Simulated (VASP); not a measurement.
# PO2 (P4_12_12) in VASP: single point with r2SCAN

Aim: the single point of PO2 with r2SCAN.

Program: VASP 6.6.1. These are calculated values, not measurements. Logs are shortened: lines on timing, memory, paths and dates and some standing lists are left out, and cuts for length are marked.

## Step 1: The cell of the first run

Symmetry: P4_12_12, No. 92, tetragonal system. The conventional cell has a = 4.712 Å, b = 4.712 Å, c = 6.742 Å, α = 90.00°, β = 90.00°, γ = 90.00°. P (site symmetry 2) has 4 O at 1.56 to 1.82 Å within 2.1 Å. O (site symmetry 1) has 2 P at 1.56 to 1.82 Å within 2.1 Å.

## Step 2: Single point, r2SCAN

POSCAR reads:

```
PO2
1.0
    4.7124423377      0.0000000000      0.0000000000
    0.0000000000      4.7124423377      0.0000000000
    0.0000000000      0.0000000000      6.7421569376
P O
4 8
Direct
    0.3826929621      0.3826929621      0.0000000000
    0.1173070379      0.8826929621      0.2500000000
    0.6173070379      0.6173070379      0.5000000000
    0.8826929621      0.1173070379      0.7500000000
    0.3008216096      0.2122276283      0.1892234966
    0.2877723717      0.8008216096      0.4392234966
    0.6991783904      0.7877723717      0.6892234966
    0.7122276283      0.1991783904      0.9392234966
    0.8008216096      0.2877723717      0.5607765034
    0.7877723717      0.6991783904      0.3107765034
    0.1991783904      0.7122276283      0.0607765034
    0.2122276283      0.3008216096      0.8107765034
```

INCAR.step1 reads:

```
ALGO = Normal ; EDIFF = 1E-4
ENCUT = 520 ; GGA = PE
ISMEAR = 0 ; LASPH = T
LCHARG = F ; LREAL = F
LWAVE = T ; NBANDS = 46
NELM = 100 ; PREC = Accurate
SIGMA = 0.1265
```

INCAR.step2 reads:

```
ALGO = Normal ; EDIFF = 1E-6
ENCUT = 520 ; ISIF = 2
ISMEAR = 0 ; ISTART = 1
LASPH = T ; LCHARG = F
LMIXTAU = T ; LREAL = F
LWAVE = F ; METAGGA = R2SCAN
NBANDS = 46 ; NELM = 100
PREC = Accurate ; SIGMA = 0.1265
```

KPOINTS reads:

```
k-points
0
Gamma
  6 6 5
```

Potentials or basis: VASP PAW PBE potentials, release 64 (P, O).

Launch:

```console
cat potpaw_PBE.64/P/POTCAR potpaw_PBE.64/O/POTCAR > POTCAR
cp INCAR.step1 INCAR
mpirun -np 1 vasp_std > vasp.out
cp INCAR.step2 INCAR
mpirun -np 1 vasp_std > vasp.out
```

OUTCAR:

```text
EDIFF = 1E-6
   ENCUT = 520
   ISIF = 2
   ISMEAR = 0
   ISTART = 1
   LASPH = T
   LREAL = F
   METAGGA = R2SCAN
   NELM = 100
   PREC = Accurate

 ion  position               nearest neighbor table
   1  0.383  0.383  0.000-   5 1.56  12 1.56  11 1.82   8 1.82
   2  0.117  0.883  0.250-   6 1.56  11 1.56  10 1.82   5 1.82
   3  0.617  0.617  0.500-   7 1.56  10 1.56   9 1.82   6 1.82
   4  0.883  0.117  0.750-   8 1.56   9 1.56   7 1.82  12 1.82
   5  0.301  0.212  0.189-   1 1.56   2 1.82
   6  0.288  0.801  0.439-   2 1.56   3 1.82
   7  0.699  0.788  0.689-   3 1.56   4 1.82
   8  0.712  0.199  0.939-   4 1.56   1 1.82
   9  0.801  0.288  0.561-   4 1.56   3 1.82
  10  0.788  0.699  0.311-   3 1.56   2 1.82
  11  0.199  0.712  0.061-   2 1.56   1 1.82
  12  0.212  0.301  0.811-   1 1.56   4 1.82

  LATTYP: Found a simple tetragonal cell.
 ALAT       =     4.7124423377
 C/A-ratio  =     1.4307139386

  Lattice vectors:

 A1 = (   4.7124423377,   0.0000000000,   0.0000000000)
 A2 = (   0.0000000000,   4.7124423377,   0.0000000000)
 A3 = (   0.0000000000,   0.0000000000,   6.7421569376)

Analysis of symmetry for initial positions (statically):
=====================================================================
 Subroutine PRICEL returns:
 Original cell was already a primitive cell.

 Routine SETGRP: Setting up the symmetry group for a
 simple tetragonal supercell.

 Subroutine GETGRP returns: Found  8 space group operations
 (whereof  2 operations were pure point group operations)
 out of a pool of 16 trial point group operations.

The static configuration has the point symmetry C_2 .
 The point group associated with its full space group is D_4 .

Analysis of symmetry for dynamics (positions and initial velocities):
=====================================================================
 Subroutine PRICEL returns:
 Original cell was already a primitive cell.

 Routine SETGRP: Setting up the symmetry group for a
 simple tetragonal supercell.

 Subroutine GETGRP returns: Found  8 space group operations
 (whereof  2 operations were pure point group operations)
 out of a pool of 16 trial point group operations.

The dynamic configuration has the point symmetry C_2 .
[... 122 lines left out ...]
   EDIFFG = 0.1E-04   stopping-criterion for IOM
   NSW    =      0    number of steps for IOM
   IBRION =     -1    ionic relax: 0-MD 1-quasi-New 2-CG
   NFREE  =      0    steps in history (QN), initial steepest desc. (CG)
   ISIF   =      2    stress and relaxation
   ISYM   =      2    0-nonsym 1-usesym 2-fastsym
   POTIM  = 0.5000    time-step for ionic-motion
   TEBEG  =    0.0;   TEEND  =   0.0 temperature during run
   PSTRESS=    0.0 pullay stress
   NELECT =      68.0000    total number of electrons
   NUPDOWN=      -1.0000    fix difference up-down
   EMIN   =  10.00;   EMAX   =-10.00  energy-range for DOS
   EFERMI =   0.00;   METHOD = LEGACY
   ISMEAR =     0;   SIGMA  =   0.13  broadening in eV -4-tet -1-fermi 0-gaus
   EFERMI_NEDOS =   21; number of points for ismear=-14 and -15
   IALGO  =     38    algorithm
   IMIX   =      4    mixing-type and parameters
     AMIX     =   0.40;   BMIX     =  1.00
     AMIX_MAG =   1.60;   BMIX_MAG =  1.00
  volume/ion in A,a.u.               =      12.48        84.20
  Fermi-wavevector in a.u.,A,eV,Ry     =   1.258387  2.378006 21.545333  1.583537
  Thomas-Fermi vector in A             =   2.391999
   LORBIT       =      0    0 simple, 1 ext, 2 COOP (PROOUT), +10 PAW based schemes
   METAGGA = R2SCAN    functional components
   LHFCALC =     F    Hartree Fock is set to
   AEXX    =    0.0000 exact exchange contribution
   IVDW    =     0    specifies the selected vdW correction
   LEPSILON=     F    determine dielectric tensor
   LRPA    =     F    only Hartree local field effects (RPA)
 non-spin polarized calculation
 Gauss-broadening in eV      SIGMA  =   0.13
  energy-cutoff  :      520.00
  volume of cell :      149.72
 maximum number of plane-waves:      4065
 NGX is ok and might be reduce to    36
   NGX = 17   NGY = 17   NGZ = 25

 number of electron      67.9999962 magnetization

 Free energy of the ion-electron system (eV)
  ---------------------------------------------------
  ext. energy  EPLUGINS =         0.00000000
  ---------------------------------------------------
  free energy    TOTEN  =      -101.75296896 eV

  energy without entropy =     -101.74746060  energy(sigma->0) =     -101.75021478

 E-fermi :   4.1731     XC(G=0): -10.1860

 val. band max:        4.1725411751   @ k =   0.1667   0.1667   0.0000
 cond. band min:       4.2084100278   @ k =   0.1667   0.1667   0.0000
 fundamental gap:      0.0358688527
 Fermi energy:         4.1730931457

 k-point     1 :       0.0000    0.0000    0.0000
  band No.  band energies     occupation
      1     -20.6365      2.00000
      2     -19.6018      2.00000
      3     -19.6018      2.00000
      4     -18.0548      2.00000
      5     -17.9582      2.00000
      6     -17.7940      2.00000
[... 1165 lines left out ...]
     45      12.0887      0.00000
     46      12.0887      0.00000

 [... further k-points ...]
[... 5 lines left out ...]
  --------------------------------------------------------------------------------------
  -------------------------------------------------------------------------------------
  Total       -0.8320556     -0.8320556     -1.2713791      0.0000000      0.0000000      0.0000000
  in kB       -8.9037297     -8.9037297    -13.6048795      0.0000000      0.0000000      0.0000000
  external PRESSURE =     -10.4707796 kB  Pullay stress =       0.0000000 kB

 VOLUME and BASIS-vectors are now :
 -----------------------------------------------------------------------------
  energy-cutoff  :      520.00
  volume of cell :      149.72
      direct lattice vectors                 reciprocal lattice vectors
     4.712442338  0.000000000  0.000000000     0.212204188  0.000000000  0.000000000
     0.000000000  4.712442338  0.000000000     0.000000000  0.212204188  0.000000000
     0.000000000  0.000000000  6.742156938     0.000000000  0.000000000  0.148320487

 POSITION                                       TOTAL-FORCE (eV/Angst)
 -----------------------------------------------------------------------------------
      1.80342      1.80342      0.00000        -0.069344     -0.069344      0.000000
      0.55280      4.15964      1.68554         0.069344     -0.069344      0.000000
      2.90902      2.90902      3.37108         0.069344      0.069344      0.000000
      4.15964      0.55280      5.05662        -0.069344      0.069344     -0.000000
      1.41760      1.00011      1.27577        -0.002062      0.016220     -0.091033
      1.35611      3.77383      2.96131        -0.016220     -0.002062     -0.091033
      3.29484      3.71233      4.64685         0.002062     -0.016220     -0.091033
      3.35633      0.93862      6.33239         0.016220      0.002062     -0.091033
      3.77383      1.35611      3.78084        -0.002062     -0.016220      0.091033
      3.71233      3.29484      2.09530        -0.016220      0.002062      0.091033
      0.93862      3.35633      0.40976         0.002062      0.016220      0.091033
      1.00011      1.41760      5.46638         0.016220     -0.002062      0.091033
 -----------------------------------------------------------------------------------
    total drift:                                0.000001     -0.000001      0.000000

  FREE ENERGIE OF THE ION-ELECTRON SYSTEM (eV)
  ---------------------------------------------------
  free  energy   TOTEN  =      -101.7529689610 eV

  energy  without entropy=     -101.7474605973  energy(sigma->0) =     -101.75021478
```

OUTCAR.step1:

```text
EDIFF = 1E-4
   ENCUT = 520
   GGA = PE
   ISMEAR = 0
[... 1440 lines left out ...]
      3.77383      1.35611      3.78084        -0.085730      0.137181     -0.392773
      3.71233      3.29484      2.09530         0.137181      0.085730     -0.392773
      0.93862      3.35633      0.40976         0.085730     -0.137181     -0.392773
      1.00011      1.41760      5.46638        -0.137181     -0.085730     -0.392773
 -----------------------------------------------------------------------------------
    total drift:                                0.000001     -0.000001      0.000000

  FREE ENERGIE OF THE ION-ELECTRON SYSTEM (eV)
  ---------------------------------------------------
  free  energy   TOTEN  =       -78.1901042613 eV

  energy  without entropy=      -78.1844783153  energy(sigma->0) =      -78.18729129
```

OSZICAR.step1:

```text
N       E                     dE             d eps       ncg     rms          rms(c)
DAV:   1     0.414709334684E+03    0.41471E+03   -0.36324E+04  2760   0.138E+03
DAV:   2    -0.580552435597E+02   -0.47276E+03   -0.46113E+03  3464   0.314E+02
DAV:   3    -0.870533173981E+02   -0.28998E+02   -0.28725E+02  3336   0.795E+01
DAV:   4    -0.874893445825E+02   -0.43603E+00   -0.43448E+00  3554   0.102E+01
DAV:   5    -0.874958532355E+02   -0.65087E-02   -0.65027E-02  3368   0.126E+00    0.356E+01
DAV:   6    -0.780774618365E+02    0.94184E+01   -0.37140E+01  3094   0.290E+01    0.207E+01
DAV:   7    -0.781861919918E+02   -0.10873E+00   -0.17662E+00  3490   0.628E+00    0.636E+00
DAV:   8    -0.781840281553E+02    0.21638E-02   -0.60583E-02  3474   0.154E+00    0.198E+00
DAV:   9    -0.781892488230E+02   -0.52207E-02   -0.12130E-02  3504   0.677E-01    0.288E-01
DAV:  10    -0.781899735336E+02   -0.72471E-03   -0.10491E-03  3400   0.163E-01    0.162E-01
DAV:  11    -0.781901023108E+02   -0.12878E-03   -0.23012E-04  2520   0.923E-02    0.193E-02
DAV:  12    -0.781901042613E+02   -0.19506E-05   -0.28276E-05  1902   0.291E-02
   1 F= -.78190104E+02 E0= -.78187291E+02  d E =-.562595E-02
```

It took 18 min on 1 thread of AMD EPYC 9755, shared host; peak memory 0.29 GiB.

What came out:

- Free energy: -101.7530 eV
- Pressure: -1.0 GPa
- Largest force: 0.098 eV/Å
- Band gap on the k mesh: zero (bands 34 and 35 overlap by 0.06 eV)

Forces on the atoms (eV/Å):
```
P   -0.069 -0.069  0.000
P    0.069 -0.069  0.000
P    0.069  0.069  0.000
P   -0.069  0.069  0.000
O   -0.002  0.016 -0.091
O   -0.016 -0.002 -0.091
O    0.002 -0.016 -0.091
O    0.016  0.002 -0.091
O   -0.002 -0.016  0.091
O   -0.016  0.002  0.091
O    0.002  0.016  0.091
O    0.016 -0.002  0.091
```

Stress tensor (GPa, compression positive):
```
-0.89  0.00  0.00
 0.00 -0.89  0.00
 0.00  0.00 -1.36
```

Caveat: the PAW data sets were made with another functional, which shifts forces and pressure a little.
